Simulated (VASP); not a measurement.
Level of theory: PBE GGA, VASP's PBE PAW potentials (set 64) (plane waves; VASP 6.6.1).

A VASP calculation is set up with these files.

INCAR:
```
! general
SYSTEM  = SiC
PREC    = Normal
ENCUT   = 500   ! plane-wave cut-off (eV)
LREAL   = .FALSE.   ! projection in real space or not
LASPH   = .TRUE.   ! aspherical one-centre terms
NBANDS  = 588

! electronic loop
EDIFF   = 1E-8   ! SCF stop (eV)
NELM    = 1
ALGO    = Exact

! smearing
ISMEAR  = 0
SIGMA   = 0.01   ! width (eV)

! functional
GGA     = PE

! output
LWAVE   = .TRUE.
LCHARG  = .FALSE.

! other
LOPTICS = .TRUE.
```

KPOINTS:
```
Automatic mesh
0
Gamma
6 6 6
0 0 0
```

POSCAR:
```
SiC
1
    0.0000000000     2.2366490000     2.2366490000
    2.2366490000     0.0000000000     2.2366490000
    2.2366490000     2.2366490000     0.0000000000
Si C
1 1
Direct
  0.0000000000   0.0000000000   0.0000000000
  0.2500000000   0.2500000000   0.2500000000
```

POTCAR, in this order: Si_GW C_GW_new (PBE.64 set). Program: vasp_std. Read from the step before: WAVECAR.

The run wrote:

### OSZICAR
```
       N       E                     dE             d eps       ncg     rms          rms(c)
DIA:   1    -0.149871773222E+02   -0.14987E+02    0.00000E+00     0   0.000E+00
   1 F= -.14987177E+02 E0= -.14987177E+02  d E =0.000000E+00
 imaginary and real dielectric function
```

**OUTCAR**
```


 plasma frequency squared (from intraband transitions) (eV^2)
  --------------------------------------------------------------------------------------
       0.000       0.000       0.000
       0.000       0.000       0.000
       0.000       0.000       0.000

 plasma frequency squared (from interband transitions, int dw w eps(2)(w)) (eV^2)
  --------------------------------------------------------------------------------------
     508.919       0.000      -0.000      -0.000       0.000      -0.000
      -0.000       0.000     508.919       0.000      -0.000       0.000
       0.000       0.000      -0.000      -0.000     508.919       0.000
```
(Selected blocks of OUTCAR.)

OUTCAR:
```
 val. band max:        7.6882455525   @ k =   0.0000   0.0000   0.0000

 cond. band min:       9.1030920831   @ k =   0.5000   0.5000   0.0000



 k-point     1 :       0.0000    0.0000    0.0000
  band No.  band energies     occupation
      1      -7.1207      2.00000
      2       7.6882      2.00000
      3       7.6882      2.00000
      4       7.6882      2.00000
      5      13.0105      0.00000
      6      14.4590      0.00000
      7      14.4590      0.00000
      8      14.4590      0.00000
      9      21.7240      0.00000
     10      21.7240      0.00000
     11      22.9679      0.00000
     12      24.3404      0.00000
     13      24.3404      0.00000
     14      24.3404      0.00000
     15      30.0925      0.00000
     16      39.3980      0.00000
     17      39.3981      0.00000
     18      39.3981      0.00000
     19      47.1942      0.00000
     20      47.1942      0.00000
     21      47.1942      0.00000
     22      48.5083      0.00000
     23      48.5083      0.00000
     24      53.0090      0.00000
     25      53.0090      0.00000
     26      53.0090      0.00000
     27      63.8387      0.00000
     28      64.7292      0.00000
     29      64.7292      0.00000
     30      64.7292      0.00000
     31      66.9602      0.00000
     32      66.9602      0.00000
     33      67.0670      0.00000
     34      67.0671      0.00000
     35      67.0671      0.00000
     36      73.8266      0.00000
     37      73.8415      0.00000
     38      73.8415      0.00000
     39      74.9693      0.00000
     40      74.9693      0.00000
     41      74.9693      0.00000
     42      76.3708      0.00000
     43      76.3708      0.00000
     44      76.3708      0.00000
     45      77.1536      0.00000
     46      77.1536      0.00000
     47      77.1536      0.00000
     48      77.4441      0.00000
     49      77.4441      0.00000
     50      77.4441      0.00000
     51      82.7685      0.00000
     52      82.7685      0.00000
...
```

This step starts from the orbitals of the step before and diagonalises the Hamiltonian once, to get the many empty bands, with no self-consistency loop of its own.

The compound is SiC in the zinc blende structure. This cell is one point of a volume scan, at 1.08 of the reference volume.
